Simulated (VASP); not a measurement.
Computed with LDA (Ceperley-Alder, Perdew-Zunger), VASP's LDA PAW potentials (set 64) (plane waves; VASP 6.6.1).

The input files of a VASP run:

File KPOINTS:
```
Automatic mesh
0
Gamma
3 5 4
0 0 0
```

POSCAR:
```
MnB
1
    5.4805000000     0.0000000000     0.0000000000
    0.0000000000     2.9582400000     0.0000000000
    0.0000000000     0.0000000000     4.1079600000
Mn B
4 4
Direct
  0.1749100000   0.2500000000   0.8772400000
  0.8250900000   0.7500000000   0.1227600000
  0.3250900000   0.7500000000   0.3772400000
  0.6749100000   0.2500000000   0.6227600000
  0.0338400000   0.2500000000   0.3837800000
  0.9661600000   0.7500000000   0.6162200000
  0.4661600000   0.7500000000   0.8837800000
  0.5338400000   0.2500000000   0.1162200000
```

### INCAR
```
ALGO = Normal
EDIFF = 1E-6
ENCUT = 400
ISIF = 2
ISMEAR = 0
ISPIN = 2
LASPH = .True.
LCHARG = .False.
LMAXMIX = 4
LORBIT = 11
LREAL = .False.
LWAVE = .False.
NELM = 100
PREC = Accurate
SIGMA = 0.272
SYSTEM = MnB
```

POTCAR, in this order: Mn_pv B (LDA.64 set). Program: vasp_std. The INCAR's line for the spin-polarised start is left out here.

At this cut-off the stress carries a Pulay error, which pulls relaxed volumes low. The run has a spin-polarised start. Other spin orders were not tried in this run.

**Question.** Estimate the energy per atom (σ→0), cell moment, pressure, largest force, band gap (on the k-mesh).

**Answer.** 
- energy per atom (σ→0) = -9.263 eV/atom
- cell moment = 6.36 μB
- band gap (on the k-mesh) = none (metal, semimetal or under 0.01 eV)
- pressure = -184.6 kbar
- largest force = 0.209 eV/Å

File OSZICAR:
```
...
DAV:   9    -0.742284451130E+02    0.75786E-01   -0.18352E-01  4062   0.338E+00    0.120E+00
DAV:  10    -0.742237774194E+02    0.46677E-02   -0.21800E-02  3528   0.985E-01    0.501E-01
DAV:  11    -0.742232361604E+02    0.54126E-03   -0.19565E-03  3748   0.289E-01    0.129E-01
DAV:  12    -0.742232526693E+02   -0.16509E-04   -0.18879E-04  3856   0.102E-01    0.677E-02
DAV:  13    -0.742232638393E+02   -0.11170E-04   -0.19636E-05  3576   0.316E-02    0.333E-02
DAV:  14    -0.742232660555E+02   -0.22161E-05   -0.43050E-06  3070   0.157E-02    0.103E-02
DAV:  15    -0.742232657153E+02    0.34020E-06   -0.17719E-06  2272   0.112E-02
   1 F= -.74223266E+02 E0= -.74102134E+02  d E =-.242263E+00  mag=     6.3552
```

The structure comes from a computed database's MnB entry; how it stands against other phases isn't given here. The cell was not relaxed at this level. The k-mesh is coarse (spacing up to 0.42 per Å, 2π included), so the numbers may not be converged in it. The run is one of a series of settings (GGA removed, POTCAR Mn_pv B (LDA.64 set) against the base run), some of them coarse on purpose.
